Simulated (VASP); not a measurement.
OSZICAR of a VASP run on MgSe (rock salt):

OSZICAR:
```
       N       E                     dE             d eps       ncg     rms          rms(c)
DAV:   1     0.991427906358E+01    0.99143E+01   -0.34216E+03   600   0.764E+02
DAV:   2    -0.170120177760E+02   -0.26926E+02   -0.26197E+02   728   0.102E+02
DAV:   3    -0.178181211731E+02   -0.80610E+00   -0.80610E+00   680   0.237E+01
DAV:   4    -0.178202567014E+02   -0.21355E-02   -0.21355E-02   880   0.135E+00
DAV:   5    -0.178202577526E+02   -0.10512E-05   -0.10512E-05   696   0.244E-02    0.454E+00
DAV:   6    -0.118697459159E+02    0.59505E+01   -0.14790E+00   560   0.160E+01    0.175E+00
DAV:   7    -0.118899039551E+02   -0.20158E-01   -0.95243E-01   608   0.935E+00    0.155E+00
DAV:   8    -0.120884229409E+02   -0.19852E+00   -0.22689E-01   560   0.772E+00    0.111E+00
DAV:   9    -0.121328653276E+02   -0.44442E-01   -0.32552E-01   560   0.613E+00    0.488E-01
DAV:  10    -0.121290304809E+02    0.38348E-02   -0.13791E-01   560   0.471E+00    0.444E-01
DAV:  11    -0.121517866021E+02   -0.22756E-01   -0.25886E-02   600   0.229E+00    0.431E-01
DAV:  12    -0.121512507107E+02    0.53589E-03   -0.90094E-03   560   0.126E+00    0.216E-01
DAV:  13    -0.121584600271E+02   -0.72093E-02   -0.62799E-03   560   0.756E-01    0.627E-02
DAV:  14    -0.121587005855E+02   -0.24056E-03   -0.36480E-04   672   0.226E-01    0.283E-02
DAV:  15    -0.121586927112E+02    0.78742E-05   -0.14771E-05   680   0.320E-02    0.302E-02
DAV:  16    -0.121586509469E+02    0.41764E-04   -0.14546E-05   584   0.561E-02    0.493E-02
DAV:  17    -0.121587064678E+02   -0.55521E-04   -0.27809E-05   568   0.728E-02    0.259E-03
DAV:  18    -0.121587075736E+02   -0.11058E-05   -0.28692E-06   632   0.237E-02    0.285E-03
DAV:  19    -0.121587078805E+02   -0.30692E-06   -0.79291E-08   624   0.370E-03    0.229E-03
DAV:  20    -0.121587083201E+02   -0.43955E-06   -0.27536E-07   600   0.469E-03    0.794E-04
DAV:  21    -0.121587082445E+02    0.75570E-07   -0.43983E-08   408   0.306E-03
   1 F= -.12158708E+02 E0= -.12158708E+02  d E =0.000000E+00
       N       E                     dE             ncg
       N       E                     dE             ncg
```

Which electronic solver shows in the log?

It is blocked Davidson (ALGO = Normal, or the opening steps of other solvers). The INCAR had ALGO = Normal.

Can the final energy be trusted as converged?

The run converged. It stopped with EDIFF = 1E-7, NELM = 100 (MS2 meta-GGA, plane waves, VASP's PBE PAW potentials (set 64)).

The compound is MgSe in the rock salt structure. It was relaxed first.
